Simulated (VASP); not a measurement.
# YSb (F-43m) in VASP: settings compared

The runs below take YSb through single point, with r2SCAN, LDA, PBE.

Everything below comes from runs of VASP 6.6.1. Logs are shortened: lines on timing, memory, paths and dates and some standing lists are left out, and cuts for length are marked.

### 1 The cell of the first run

It takes space group F-43m (No. 216, cubic). The conventional cell has a = 6.937 Å, b = 6.937 Å, c = 6.937 Å, α = 90.00°, β = 90.00°, γ = 90.00°. Y (site symmetry -43m) has 4 Sb at 3.00 Å within 4.0 Å. Sb (site symmetry -43m) has 4 Y at 3.00 Å within 4.0 Å.

### 2 Single point, r2SCAN

POSCAR

```
YSb
1.0
    0.0000000000      3.4682596704      3.4682596704
    3.4682596704      0.0000000000      3.4682596704
    3.4682596704      3.4682596704      0.0000000000
Y Sb
1 1
Direct
    0.0000000000      0.0000000000      0.0000000000
    0.2500000000      0.2500000000      0.2500000000
```

INCAR.step1

```
ALGO = Normal ; EDIFF = 1E-5
ENCUT = 550 ; GGA = PE
GGA_COMPAT = F ; ISMEAR = 0
LASPH = T ; LCHARG = F
LREAL = F ; LWAVE = T
NBANDS = 15 ; NELM = 120
PREC = Accurate ; SIGMA = 0.01
```

INCAR.step2

```
ALGO = Normal ; EDIFF = 1E-6
ENCUT = 550 ; GGA_COMPAT = F
ISIF = 2 ; ISMEAR = 0
ISTART = 1 ; LASPH = T
LCHARG = T ; LELF = T
LMIXTAU = T ; LREAL = F
LVHAR = T ; LWAVE = F
METAGGA = R2SCAN ; NBANDS = 15
NELM = 120 ; PREC = Accurate
SIGMA = 0.01
```

KPOINTS

```
k-points
0
Gamma
  6 6 6
```

Potentials or basis: VASP PAW PBE potentials, release 64 (Y_sv, Sb).

Launch:

```sh
$ cat potpaw_PBE.64/Y_sv/POTCAR potpaw_PBE.64/Sb/POTCAR > POTCAR
$ cp INCAR.step1 INCAR
$ mpirun -np 1 vasp_std > vasp.out
$ cp INCAR.step2 INCAR
$ mpirun -np 1 vasp_std > vasp.out
```

OUTCAR:

```text
EDIFF = 1E-6
   ENCUT = 550
   ISIF = 2
   ISMEAR = 0
   ISTART = 1
   LASPH = T
   LREAL = F
   METAGGA = R2SCAN
   NELM = 120
   PREC = Accurate

 ion  position               nearest neighbor table
   1  0.000  0.000  0.000-   2 3.00   2 3.00   2 3.00   2 3.00
   2  0.250  0.250  0.250-   1 3.00   1 3.00   1 3.00   1 3.00

  LATTYP: Found a face centered cubic cell.
 ALAT       =     6.9365193408

  Lattice vectors:

 A1 = (   0.0000000000,   3.4682596704,   3.4682596704)
 A2 = (   3.4682596704,   0.0000000000,   3.4682596704)
 A3 = (   3.4682596704,   3.4682596704,   0.0000000000)

Analysis of symmetry for initial positions (statically):
=====================================================================
 Subroutine PRICEL returns:
 Original cell was already a primitive cell.

 Routine SETGRP: Setting up the symmetry group for a
 face centered cubic supercell.

 Subroutine GETGRP returns: Found 24 space group operations
 (whereof 24 operations were pure point group operations)
 out of a pool of 48 trial point group operations.

The static configuration has the point symmetry T_d .

Analysis of symmetry for dynamics (positions and initial velocities):
=====================================================================
 Subroutine PRICEL returns:
 Original cell was already a primitive cell.

 Routine SETGRP: Setting up the symmetry group for a
 face centered cubic supercell.

 Subroutine GETGRP returns: Found 24 space group operations
 (whereof 24 operations were pure point group operations)
 out of a pool of 48 trial point group operations.

The dynamic configuration has the point symmetry T_d .

 Subroutine INISYM returns: Found 24 space group operations
 (whereof 24 operations are pure point group operations),
 and found     1 'primitive' translations

----------------------------------------------------------------------------------------

                                     Primitive cell

  volume of cell :      83.4382

  direct lattice vectors                    reciprocal lattice vectors
     0.000000000  3.468259670  3.468259670    -0.144164523  0.144164523  0.144164523
     3.468259670  0.000000000  3.468259670     0.144164523 -0.144164523  0.144164523
     3.468259670  3.468259670  0.000000000     0.144164523  0.144164523 -0.144164523

  length of vectors
     4.904859864  4.904859864  4.904859864     0.249700278  0.249700278  0.249700278

  position of ions in fractional coordinates (direct lattice)
     0.000000000  0.000000000  0.000000000
     0.250000000  0.250000000  0.250000000

  ion indices of the primitive-cell ions
   primitive index   ion index
                 1           1
                 2           2

----------------------------------------------------------------------------------------

 KPOINTS: k-points

Automatic generation of k-mesh.
 Grid dimensions read from file:
 generate k-points for:    6    6    6

 Generating k-lattice:

  Cartesian coordinates                     Fractional coordinates (reciprocal lattice)
    -0.024027420  0.024027420  0.024027420     0.166666667  0.000000000  0.000000000
     0.024027420 -0.024027420  0.024027420     0.000000000  0.166666667  0.000000000
     0.024027420  0.024027420 -0.024027420     0.000000000  0.000000000  0.166666667

  Length of vectors
     0.041616713  0.041616713  0.041616713

  Shift w.r.t. Gamma in fractional coordinates (k-lattice)
     0.000000000  0.000000000  0.000000000

 Subroutine IBZKPT returns following result:
 ===========================================

 Found     16 irreducible k-points:

 Following reciprocal coordinates:
            Coordinates               Weight
  0.000000  0.000000  0.000000      1.000000
  0.166667  0.000000  0.000000      8.000000
  0.333333  0.000000  0.000000      8.000000
  0.500000  0.000000  0.000000      4.000000
  0.166667  0.166667  0.000000      6.000000
  0.333333  0.166667  0.000000     24.000000
[... 8 lines left out ...]
 -0.333333  0.333333  0.166667     24.000000
 -0.333333  0.500000  0.166667     12.000000
   k-points           NKPTS =     16   k-points in BZ     NKDIM =     16   number of bands    NBANDS=     15
   number of dos      NEDOS =    301   number of ions     NIONS =      2
   total plane-waves  NPLWV =  64000
   dimension x,y,z NGX =    40 NGY =   40 NGZ =   40
   dimension x,y,z NGXF=    80 NGYF=   80 NGZF=   80
   ions per type =               1   1
   NGX,Y,Z   is equivalent  to a cutoff of  13.56, 13.56, 13.56 a.u.
   NGXF,Y,Z  is equivalent  to a cutoff of  27.12, 27.12, 27.12 a.u.
 SYSTEM =  unknown system
   PREC   = accura    normal or accurate (medium, high low for compatibility)
   ISTART =      1    job   : 0-new  1-cont  2-samecut
   ICHARG =      0    charge: 1-file 2-atom 10-const
   ISPIN  =      1    spin polarized calculation?
   LNONCOLLINEAR =      F non collinear calculations
   LSORBIT =      F    spin-orbit coupling
   LASPH  =      T    aspherical Exc in radial PAW
   ENCUT  =  550.0 eV  40.42 Ry    6.36 a.u.   9.38  9.38  9.38*2*pi/ulx,y,z
   NELM   =    120;   NELMIN=  2; NELMDL=  0     # of ELM steps
   EDIFF  = 0.1E-05   stopping-criterion for ELM
   LREAL  =      F    real-space projection
   EDIFFG = 0.1E-04   stopping-criterion for IOM
   NSW    =      0    number of steps for IOM
   IBRION =     -1    ionic relax: 0-MD 1-quasi-New 2-CG
   NFREE  =      0    steps in history (QN), initial steepest desc. (CG)
   ISIF   =      2    stress and relaxation
   ISYM   =      2    0-nonsym 1-usesym 2-fastsym
   POTIM  = 0.5000    time-step for ionic-motion
   TEBEG  =    0.0;   TEEND  =   0.0 temperature during run
   PSTRESS=    0.0 pullay stress
   NELECT =      16.0000    total number of electrons
   NUPDOWN=      -1.0000    fix difference up-down
   EMIN   =  10.00;   EMAX   =-10.00  energy-range for DOS
   EFERMI =   0.00;   METHOD = LEGACY
   ISMEAR =     0;   SIGMA  =   0.01  broadening in eV -4-tet -1-fermi 0-gaus
   EFERMI_NEDOS =   21; number of points for ismear=-14 and -15
   IALGO  =     38    algorithm
   IMIX   =      4    mixing-type and parameters
     AMIX     =   0.40;   BMIX     =  1.00
     AMIX_MAG =   1.60;   BMIX_MAG =  1.00
  volume/ion in A,a.u.               =      41.72       281.53
  Fermi-wavevector in a.u.,A,eV,Ry     =   0.944046  1.783989 12.125827  0.891223
  Thomas-Fermi vector in A             =   2.071813
   LORBIT       =      0    0 simple, 1 ext, 2 COOP (PROOUT), +10 PAW based schemes
   METAGGA = R2SCAN    functional components
   LHFCALC =     F    Hartree Fock is set to
   AEXX    =    0.0000 exact exchange contribution
   IVDW    =     0    specifies the selected vdW correction
   LEPSILON=     F    determine dielectric tensor
   LRPA    =     F    only Hartree local field effects (RPA)
 non-spin polarized calculation
 Gauss-broadening in eV      SIGMA  =   0.01
  energy-cutoff  :      550.00
  volume of cell :       83.44
 maximum number of plane-waves:      2457
 NGX is ok and might be reduce to    40
   NGX = 19   NGY = 19   NGZ = 19

 number of electron      16.0000000 magnetization

 Free energy of the ion-electron system (eV)
  ---------------------------------------------------
  ext. energy  EPLUGINS =         0.00000000
  ---------------------------------------------------
  free energy    TOTEN  =       -47.68899219 eV

  energy without entropy =      -47.68899219  energy(sigma->0) =      -47.68899219

 E-fermi :   1.6251     XC(G=0):  -8.3835

 val. band max:        1.4860875594   @ k =   0.5000   0.5000   0.0000
 cond. band min:       3.2262989379   @ k =   0.5000   0.5000   0.0000
 fundamental gap:      1.7402113786
 Fermi energy:         1.6251037096

 k-point     1 :       0.0000    0.0000    0.0000
  band No.  band energies     occupation
      1     -42.2950      2.00000
      2     -21.5926      2.00000
      3     -21.5926      2.00000
      4     -21.5926      2.00000
      5      -6.6591      2.00000
      6       0.9823      2.00000
      7       0.9823      2.00000
      8       0.9823      2.00000
      9       4.6720      0.00000
     10       4.6720      0.00000
     11       4.8768      0.00000
     12       8.1013      0.00000
     13       8.1013      0.00000
     14       8.1013      0.00000
     15       9.1941      0.00000

 k-point     2 :       0.1667    0.0000    0.0000
  band No.  band energies     occupation
      1     -42.2947      2.00000
      2     -21.6015      2.00000
      3     -21.5939      2.00000
      4     -21.5939      2.00000
      5      -6.5272      2.00000
      6       0.5822      2.00000
      7       1.0520      2.00000
      8       1.0520      2.00000
      9       4.5755      0.00000
     10       4.5755      0.00000
     11       5.6153      0.00000
     12       7.0269      0.00000
     13       7.9039      0.00000
     14       7.9039      0.00000
     15       8.7418      0.00000

 k-point     3 :       0.3333    0.0000    0.0000
  band No.  band energies     occupation
      1     -42.2941      2.00000
      2     -21.6192      2.00000
      3     -21.5965      2.00000
      4     -21.5965      2.00000
      5      -6.2455      2.00000
      6       0.0254      2.00000
      7       1.1723      2.00000
      8       1.1723      2.00000
      9       4.6428      0.00000
     10       4.6428      0.00000
     11       5.3152      0.00000
     12       6.6662      0.00000
     13       6.9376      0.00000
     14       6.9376      0.00000
     15       9.0975      0.00000
[... 199 lines left out ...]
 k-point    15 :      -0.3333    0.3333    0.1667
  band No.  band energies     occupation
      1     -42.2934      2.00000
      2     -21.6245      2.00000
      3     -21.6084      2.00000
      4     -21.6022      2.00000
      5      -5.9520      2.00000
      6       0.2242      2.00000
      7       0.5893      2.00000
      8       1.3716      2.00000
      9       3.6195      0.00000
     10       4.5849      0.00000
     11       5.0228      0.00000
     12       5.9634      0.00000
     13       6.4351      0.00000
     14       8.5535      0.00000
     15       9.8142      0.00000

 k-point    16 :      -0.3333    0.5000    0.1667
  band No.  band energies     occupation
      1     -42.2933      2.00000
      2     -21.6258      2.00000
      3     -21.6080      2.00000
      4     -21.6049      2.00000
      5      -5.9024      2.00000
      6       0.0136      2.00000
      7       0.8790      2.00000
      8       1.4249      2.00000
      9       3.2984      0.00000
     10       4.5422      0.00000
     11       5.1688      0.00000
     12       5.5697      0.00000
     13       6.2502      0.00000
     14       9.1738      0.00000
     15       9.7619      0.00000

------------------------ aborting loop because EDIFF is reached ----------------------------------------

  FORCE on cell =-STRESS in cart. coord.  units (eV):
  Direction    XX          YY          ZZ          XY          YZ          ZX
  --------------------------------------------------------------------------------------
  -------------------------------------------------------------------------------------
  Total        0.0151499      0.0151499      0.0151499      0.0000000      0.0000000     -0.0000000
  in kB        0.2909073      0.2909073      0.2909073      0.0000000      0.0000000     -0.0000000
  external PRESSURE =       0.2909073 kB  Pullay stress =       0.0000000 kB

 VOLUME and BASIS-vectors are now :
 -----------------------------------------------------------------------------
  energy-cutoff  :      550.00
  volume of cell :       83.44
      direct lattice vectors                 reciprocal lattice vectors
     0.000000000  3.468259670  3.468259670    -0.144164523  0.144164523  0.144164523
     3.468259670  0.000000000  3.468259670     0.144164523 -0.144164523  0.144164523
     3.468259670  3.468259670  0.000000000     0.144164523  0.144164523 -0.144164523

 POSITION                                       TOTAL-FORCE (eV/Angst)
 -----------------------------------------------------------------------------------
      0.00000      0.00000      0.00000         0.000000     -0.000000      0.000000
      1.73413      1.73413      1.73413         0.000000      0.000000     -0.000000
 -----------------------------------------------------------------------------------
    total drift:                                0.000000      0.000000      0.000000

  FREE ENERGIE OF THE ION-ELECTRON SYSTEM (eV)
  ---------------------------------------------------
  free  energy   TOTEN  =       -47.6889921862 eV

  energy  without entropy=      -47.6889921862  energy(sigma->0) =      -47.68899219
```

Wall time 2 min (1 thread of Intel Xeon 8481C, shared host); peak memory 0.28 GiB.

Results:

```
Free energy            : -47.6890 eV
Pressure               : 0.0 GPa
Band gap on the k mesh : 1.74 eV
```

Caveat: the structure was generated, so it needn't be the stable form of YSb; the PAW data sets were made with another functional, which shifts forces and pressure a little; spin-orbit coupling is left out, which moves the levels of the heavy elements. A k mesh can miss the band edges.

### 3 Single point, LDA

INCAR

```
SYSTEM = YSb
  PREC = Accurate
  ENCUT = 500
  EDIFF = 1E-6
  ISMEAR = 0
  SIGMA = 0.01
  LREAL = .FALSE.
  LASPH = .TRUE.
  NELM = 120
  ALGO = Normal
  ISIF = 2
  LWAVE = .FALSE.
  LCHARG = .FALSE.
  GGA = CA
  NBANDS = 15
  GGA_COMPAT = .FALSE.
```

KPOINTS

```
Automatic mesh
0
G
  4 4 4
  0 0 0
```

POSCAR is that of step 2.

Potentials or basis: VASP PAW LDA potentials, release 64 (Y_sv, Sb).

Launch:

```sh
$ cat potpaw_LDA.64/Y_sv/POTCAR potpaw_LDA.64/Sb/POTCAR > POTCAR
$ mpirun -np 1 vasp_std > vasp.out
```

OUTCAR:

```text
SYSTEM = YSb
   PREC = Accurate
   ENCUT = 500
   EDIFF = 1E-6
   ISMEAR = 0
   LREAL = .FALSE.
   LASPH = .TRUE.
   NELM = 120
   ISIF = 2
   GGA = CA

 ion  position               nearest neighbor table
   1  0.000  0.000  0.000-   2 3.00   2 3.00   2 3.00   2 3.00
   2  0.250  0.250  0.250-   1 3.00   1 3.00   1 3.00   1 3.00

  LATTYP: Found a face centered cubic cell.
 ALAT       =     6.9365193408

  Lattice vectors:

 A1 = (   0.0000000000,   3.4682596704,   3.4682596704)
 A2 = (   3.4682596704,   0.0000000000,   3.4682596704)
 A3 = (   3.4682596704,   3.4682596704,   0.0000000000)

Analysis of symmetry for initial positions (statically):
=====================================================================
 Subroutine PRICEL returns:
 Original cell was already a primitive cell.

 Routine SETGRP: Setting up the symmetry group for a
 face centered cubic supercell.

 Subroutine GETGRP returns: Found 24 space group operations
 (whereof 24 operations were pure point group operations)
 out of a pool of 48 trial point group operations.

The static configuration has the point symmetry T_d .

[... 155 lines left out ...]
      4     -20.7315      2.00000
      5      -6.4520      2.00000
      6       0.9779      2.00000
      7       0.9779      2.00000
      8       0.9779      2.00000
      9       4.1706      0.00000
     10       4.1708      0.00000
     11       4.1708      0.00000
     12       7.6171      0.00000
     13       7.6171      0.00000
     14       7.6171      0.00000
[... 113 lines left out ...]
      2     -20.7615      2.00000
      3     -20.7477      2.00000
      4     -20.7432      2.00000
      5      -5.7219      2.00000
      6       0.3292      2.00000
      7       0.4169      2.00000
      8       1.4393      2.00000
      9       2.9668      0.00000
     10       4.1237      0.00000
     11       4.5779      0.00000
     12       5.1466      0.00000
     13       5.9007      0.00000
     14       9.0878      0.00000
     15       9.1437      0.00000

------------------------ aborting loop because EDIFF is reached ----------------------------------------

  FORCE on cell =-STRESS in cart. coord.  units (eV):
  Direction    XX          YY          ZZ          XY          YZ          ZX
  --------------------------------------------------------------------------------------
  -------------------------------------------------------------------------------------
  Total       -1.1945784     -1.1945784     -1.1945784      0.0000000     -0.0000000      0.0000000
  in kB      -22.9382582    -22.9382582    -22.9382582      0.0000000     -0.0000000      0.0000000
  external PRESSURE =     -22.9382582 kB  Pullay stress =       0.0000000 kB

 VOLUME and BASIS-vectors are now :
 -----------------------------------------------------------------------------
  energy-cutoff  :      500.00
  volume of cell :       83.44
      direct lattice vectors                 reciprocal lattice vectors
     0.000000000  3.468259670  3.468259670    -0.144164523  0.144164523  0.144164523
     3.468259670  0.000000000  3.468259670     0.144164523 -0.144164523  0.144164523
     3.468259670  3.468259670  0.000000000     0.144164523  0.144164523 -0.144164523

 POSITION                                       TOTAL-FORCE (eV/Angst)
 -----------------------------------------------------------------------------------
      0.00000      0.00000      0.00000         0.000000      0.000000      0.000000
      1.73413      1.73413      1.73413        -0.000000     -0.000000     -0.000000
 -----------------------------------------------------------------------------------
    total drift:                                0.000000      0.000000      0.000000

  FREE ENERGIE OF THE ION-ELECTRON SYSTEM (eV)
  ---------------------------------------------------
  free  energy   TOTEN  =       -12.8395617256 eV

  energy  without entropy=      -12.8395617256  energy(sigma->0) =      -12.83956173
```

Wall time 8.9 s (1 thread of Intel Xeon (Emerald Rapids), shared host); peak memory 0.18 GiB.

What came out:

```
Free energy            : -12.8396 eV
Pressure               : -2.3 GPa
Band gap on the k mesh : 1.36 eV
```

Levels at points of the mesh, in eV from the valence-band top:
```
           k point  band 5  band 6  band 7  band 8  band 9  band 10  band 11  band 12
(0.00, 0.00, 0.00)   -7.97   -0.54   -0.54   -0.54    2.65     2.65     2.65     6.10
(0.50, 0.00, 0.00)   -7.43   -1.72   -0.32   -0.32    2.69     2.89     2.89     4.27
(0.50, 0.50, 0.00)   -7.24   -1.89    0.00    0.00    1.36     2.53     3.23     3.43
```

Caveat: the structure was generated, so it needn't be the stable form of YSb; spin-orbit coupling is left out, which moves the levels of the heavy elements.

### 4 Single point, LDA

INCAR

```
SYSTEM = YSb
PREC = Accurate
ENCUT = 500
EDIFF = 1E-6
ISMEAR = 0
SIGMA = 0.01
LREAL = .FALSE.
LASPH = .TRUE.
NELM = 120
ALGO = Normal
ISIF = 2
LWAVE = .FALSE.
LCHARG = .FALSE.
NBANDS = 15
GGA_COMPAT = .FALSE.
```

KPOINTS is that of step 3.

POSCAR is that of step 3.

Launch:

```sh
$ cat potpaw_LDA.64/Y_sv/POTCAR potpaw_LDA.64/Sb/POTCAR > POTCAR
$ mpirun -np 1 vasp_std > vasp.out
```

It took 11 s on 1 thread of Intel Xeon (Emerald Rapids), shared host; peak memory 0.18 GiB.

Results (log left out):

| Item | Value |
| --- | --- |
| Free energy | -12.8396 eV |
| Pressure | -2.3 GPa |
| Band gap on the k mesh | 1.36 eV |

Levels at points of the mesh, in eV from the valence-band top:
| k point | band 4 | band 5 | band 6 | band 7 | band 8 | band 9 | band 10 | band 11 | band 12 | band 13 |
| --- | --- | --- | --- | --- | --- | --- | --- | --- | --- | --- |
| (0.00, 0.00, 0.00) | -22.25 | -7.97 | -0.54 | -0.54 | -0.54 | 2.65 | 2.65 | 2.65 | 6.10 | 6.10 |
| (0.50, 0.00, 0.00) | -22.26 | -7.43 | -1.72 | -0.32 | -0.32 | 2.69 | 2.89 | 2.89 | 4.27 | 4.27 |
| (0.50, 0.50, 0.00) | -22.26 | -7.24 | -1.89 | 0.00 | 0.00 | 1.36 | 2.53 | 3.23 | 3.43 | 3.43 |

Caveat: the structure was generated, so it needn't be the stable form of YSb; spin-orbit coupling is left out, which moves the levels of the heavy elements.

(Continued in part 2 of 2.)
